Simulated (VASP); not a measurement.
A convergence study with VASP on Ni$_{3}$Fe (L1_2): one setting is varied, all else stays as given below, so the limit is that of these other settings.

```xyz
4
Lattice="3.5500 0.0000 0.0000 0.0000 3.5500 0.0000 0.0000 0.0000 3.5500" Properties=species:S:1:pos:R:3 pbc="T T T"
Fe     0.0000     0.0000     0.0000
Ni     0.0000     1.7750     1.7750
Ni     1.7750     0.0000     1.7750
Ni     1.7750     1.7750     0.0000
```
Starting moments (μB, in the order of the record's atoms Fe Ni Ni Ni): 3.0 0.7 0.7 0.7.

Level of theory: PBE GGA, VASP's PBE PAW potentials (set 64) (plane waves; VASP). The tightest run used: 550 eV cut-off, 18×18×18 Γ-centred mesh, first-order Methfessel-Paxton smearing of 0.10 eV, potentials Fe Ni.

```
setting     E (eV/atom)  pressure (GPa)  moment (μB)  irreducible k-points
----------  -----------  --------------  -----------  --------------------
1×1×1 mesh      -4.3961           35.26        7.255                     1
2×2×2 mesh      -6.1183           -1.88        4.753                     4
3×3×3 mesh      -6.2776           -2.00        4.444                     4
```

### Question
These are the cheaper rows. Estimate the results at 18×18×18 mesh, and how far the last row shown lies from them.

### Answer

| quantity | tightest run | last row shown is off by |
|---|---|---|
| E (eV/atom) | -6.2492 | -0.0284 |
| pressure (GPa) | -1.11 | -0.90 |
| moment (μB) | 4.792 | -0.348 |

The compound is Ni3Fe in the L1_2 structure. The cell was not relaxed at this level.
